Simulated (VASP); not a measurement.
Runs of VASP 6.6.1 on HfGe. Symmetry: P-6m2, No. 187, hexagonal system. Conventional cell: a = 3.934 Å, b = 3.934 Å, c = 3.510 Å, α = 90.00°, β = 90.00°, γ = 120.00°. Hf (site symmetry -6m2) is surrounded by 3 Ge at 2.27 Å. Ge (site symmetry -6m2) has 3 Hf at 2.27 Å as nearest neighbours. The cell was built by a generator and needn't be a form met in nature.

| task | level | cell | k mesh | cutoff (eV) | smearing | grid for exact exchange (PRECFOCK) | mesh quality | gap on the mesh (eV) | pressure (GPa) | relaxed volume (Å³/atom) |
| --- | --- | --- | --- | --- | --- | --- | --- | --- | --- | --- |
| relaxation of cell and atoms | PBE | relaxed | 8 × 8 × 8 | 600 | gaussian 0.05 eV | - | not flagged | none | 0.0 | (a) |
| single point | HSE03 | as given | 4 × 4 × 4 | 520 | gaussian 0.05 eV | Fast | coarse | none | 37.0 | - |
| single point | PBE | as given | 8 × 8 × 8 | 520 | fermi-dirac 0.05 eV | - | not flagged | none | 37.0 | - |
| relaxation of cell and atoms | RPBE | relaxed | 8 × 8 × 8 | 600 | gaussian 0.05 eV | - | not flagged | 0.08 | 0.0 | 28.18 |

Alike in all rows: potentials or basis VASP PAW PBE potentials, release 64 (Hf_pv, Ge_d); no spin polarisation.

Task: Fill in the values left out.

Result: (a) 27.30.

Caveats: some runs use coarse meshes; the volume moved by over 15 % at a fixed basis, so the end points are rough (some runs); the pressure on the cell as given is tens of GPa (some runs); the PAW data sets were made with another functional, which shifts forces and pressure a little (some runs); spin-orbit coupling is left out, which moves the levels of the heavy elements (some runs).

A k mesh can miss the band edges, and the runs leave out spin-orbit coupling on Ge, Hf.

A gap of «none» marks a metal or a gap under the smearing width.

Not every run made on this cell is shown here.

Wall time of the runs with 2 atoms in the input: PBE single point, 28 s; RPBE cell relaxation, 3 min; PBE cell relaxation, 3 min; HSE03 single point, 5.9 min. They ran on one MPI rank of Intel Xeon Platinum 8488C (Sapphire Rapids). Launch command: `mpirun -np 1 vasp_std > vasp.out`. The times give a sense of scale, and aren't a controlled comparison. The hosts were shared, so the times are rough.
